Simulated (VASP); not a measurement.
These are PBE GGA, VASP's PBE PAW potentials (set 64) (plane waves; VASP) values and carry that method's errors.

A VASP calculation is set up with these files.

**INCAR**
```
ALGO = Normal
EDIFF = 1E-6
EDIFFG = -0.02
ENCUT = 400
GGA = PE
IBRION = 2
ISIF = 3
ISMEAR = 0
LASPH = T
LCHARG = F
LMAXMIX = 4
LREAL = F
LWAVE = F
NELM = 100
NSW = 60
PREC = Accurate
SIGMA = 0.05
SYSTEM = Ge4Si4
```

**POSCAR**
```
Ge4Si4
1.0
  5.5984393244  -0.0027717700   0.0000000000
 -0.0027717700   5.5984393244   0.0000000000
  0.0000000000   0.0000000000   5.5986997306
Ge Si
4 4
Cart
 -0.0027717700   5.5984393244   5.5621876306
  1.3989168886   1.3989168886   1.4361870327
  2.7978337772   2.7978337772   5.5621876306
  4.1967506658   4.1967506658   1.4361870327
  2.7992196622  -0.0013858850   2.8343933810
  4.1981365508   1.3975310036   4.1639812822
  5.5970534394   2.7964478922   2.8343933810
  1.3975310036   4.1981365508   4.1639812822
```

KPOINTS:
```
Automatic mesh
0
Gamma
4 4 4
0 0 0
```

POTCAR, in this order: Ge_d Si (PBE.64 set). Program: vasp_std.

Output

File OSZICAR:
```
       N       E                     dE             d eps       ncg     rms          rms(c)
DAV:   1     0.647409005454E+03    0.64741E+03   -0.29699E+04  2207   0.312E+03
DAV:   2     0.789449681485E+02   -0.56846E+03   -0.55441E+03  1806   0.817E+02
DAV:   3    -0.330770007286E+02   -0.11202E+03   -0.11017E+03  2019   0.201E+02
DAV:   4    -0.399095264499E+02   -0.68325E+01   -0.68013E+01  2192   0.582E+01
DAV:   5    -0.400709318896E+02   -0.16141E+00   -0.16121E+00  2172   0.967E+00    0.785E+00
DAV:   6    -0.397521663147E+02    0.31877E+00   -0.24418E-01  2227   0.282E+00    0.470E+00
DAV:   7    -0.395925589917E+02    0.15961E+00   -0.36191E-01  2160   0.279E+00    0.329E-01
DAV:   8    -0.395971662686E+02   -0.46073E-02   -0.34726E-02  2131   0.156E+00    0.209E-01
DAV:   9    -0.395992258365E+02   -0.20596E-02   -0.41887E-03  2027   0.269E-01    0.109E-01
DAV:  10    -0.395992991006E+02   -0.73264E-04   -0.13235E-04  2478   0.729E-02    0.606E-02
DAV:  11    -0.395994319015E+02   -0.13280E-03   -0.22262E-04  1866   0.534E-02    0.137E-02
DAV:  12    -0.395994322468E+02   -0.34524E-06   -0.55494E-06  1860   0.140E-02
   1 F= -.39599432E+02 E0= -.39599432E+02  d E =-.395994E+02
       N       E                     dE             d eps       ncg     rms          rms(c)
DAV:   1    -0.396056431581E+02   -0.62113E-02   -0.91731E-02  2417   0.383E+00    0.456E-01
DAV:   2    -0.396011851694E+02    0.44580E-02   -0.72921E-03  2427   0.111E+00    0.235E-01
DAV:   3    -0.395997452979E+02    0.14399E-02   -0.28035E-03  2491   0.594E-01    0.585E-02
DAV:   4    -0.395996709381E+02    0.74360E-04   -0.18255E-04  2304   0.159E-01    0.344E-02
DAV:   5    -0.395996596500E+02    0.11288E-04   -0.20251E-05  2241   0.467E-02    0.107E-02
DAV:   6    -0.395996610747E+02   -0.14247E-05   -0.17562E-06  1185   0.140E-02    0.273E-03
DAV:   7    -0.395996612582E+02   -0.18351E-06   -0.30314E-07  1089   0.427E-03
   2 F= -.39599661E+02 E0= -.39599661E+02  d E =-.229011E-03
```

### OUTCAR
```
------------------------ aborting loop because EDIFF is reached ----------------------------------------
  FORCE on cell =-STRESS in cart. coord.  units (eV):
  Direction    XX          YY          ZZ          XY          YZ          ZX
  --------------------------------------------------------------------------------------
  Total        0.0561260      0.0561260      0.0615625     -0.0426085      0.0000000      0.0000000
  in kB        0.5140473      0.5140473      0.5638390     -0.3902431      0.0000000      0.0000000
  external PRESSURE =       0.5306445 kB  Pullay stress =       0.0000000 kB
  volume of cell :      174.93
      direct lattice vectors                 reciprocal lattice vectors
     5.592524284 -0.003109771  0.000000000     0.178810186  0.000099429  0.000000000
    -0.003109771  5.592524284  0.000000000     0.000099429  0.178810186  0.000000000
     0.000000000  0.000000000  5.593142846     0.000000000  0.000000000  0.178790356
 POSITION                                       TOTAL-FORCE (eV/Angst)
 -----------------------------------------------------------------------------------
      5.59252     -0.00311      5.55680        -0.000000      0.000000      0.005128
      1.39735      1.39735      1.43463         0.000000      0.000000     -0.005128
      2.79471      2.79471      5.55680        -0.000000     -0.000000      0.005128
      4.19206      4.19206      1.43463         0.000000      0.000000     -0.005128
      2.79626     -0.00155      2.83001        -0.000000      0.000000     -0.003942
      4.19362      1.39580      4.16142         0.000000     -0.000000      0.003942
     -0.00155      2.79626      2.83001         0.000000      0.000000     -0.003942
      1.39580      4.19362      4.16142         0.000000     -0.000000      0.003942
 -----------------------------------------------------------------------------------
    total drift:                                0.000000      0.000000      0.000000
  FREE ENERGIE OF THE ION-ELECTRON SYSTEM (eV)
  ---------------------------------------------------
  free  energy   TOTEN  =       -39.5996612582 eV

  energy  without entropy=      -39.5996607911  energy(sigma->0) =      -39.59966102

 reached required accuracy - stopping structural energy minimisation
```
(Selected blocks of OUTCAR.)

### CONTCAR
```
Ge4Si4
   1.00000000000000
     5.5925242841217058   -0.0031097706510466    0.0000000000000000
    -0.0031097706510466    5.5925242841217058    0.0000000000000000
     0.0000000000000000    0.0000000000000000    5.5931428457454544
  Ge              Si
     4     4
Direct
     1.0000000000000000    0.0000000000000000    0.9935017488147093
     0.2500000000000000    0.2500000000000000    0.2564982511852907
     0.5000000000000000    0.5000000000000000    0.9935017488147093
     0.7500000000000000    0.7500000000000000    0.2564982511852907
     0.5000000000000000    0.0000000000000000    0.5059785396302193
     0.7500000000000000    0.2500000000000000    0.7440214603697807
     0.0000000000000000    0.5000000000000000    0.5059785396302193
     0.2500000000000000    0.7500000000000000    0.7440214603697807
```
